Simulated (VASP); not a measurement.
A convergence study with VASP on W (bcc): one setting is varied, all else stays as given below, so the limit is that of these other settings.

```xyz
1
Lattice="-1.5800 1.5800 1.5800 1.5800 -1.5800 1.5800 1.5800 1.5800 -1.5800" Properties=species:S:1:pos:R:3 pbc="T T T"
W      0.0000     0.0000     0.0000
```

These are LDA (Ceperley-Alder, Perdew-Zunger), VASP's LDA PAW potentials (set 64) (plane waves; VASP 6.6.1) values and carry that method's errors. The tightest run used: 550 eV cut-off, 26×26×26 Γ-centred mesh, tetrahedra with Blöchl corrections, potentials W_sv.

| setting | E (eV/atom) | pressure (GPa) | irreducible k-points |
|---|---|---|---|
| 3×3×3 mesh | -13.7152 | 3.00 | 4 |
| 4×4×4 mesh | -13.9678 | -2.56 | 8 |
| 5×5×5 mesh | -14.1110 | -4.82 | 10 |
| 6×6×6 mesh | -14.0890 | -4.98 | 16 |
| 7×7×7 mesh | -14.0587 | -4.06 | 20 |
| 8×8×8 mesh | -14.0954 | -4.81 | 29 |
| 9×9×9 mesh | -14.0990 | -4.93 | 35 |
| 10×10×10 mesh | -14.0924 | -4.95 | 47 |
| 11×11×11 mesh | -14.0955 | -5.04 | 56 |
| 12×12×12 mesh | -14.0993 | -5.17 | 72 |
| 13×13×13 mesh | -14.0998 | -5.31 | 84 |
| 14×14×14 mesh | -14.0978 | -5.31 | 104 |

Q: These are the cheaper rows. Estimate the results at 26×26×26 mesh, and how far the last row shown lies from them.

A: 
```csv
quantity,tightest run,last row shown is off by
E (eV/atom),-14.1002,0.0023
pressure (GPa),-5.62,0.31
```

The compound is W in the bcc structure. The cell was not relaxed at this level.
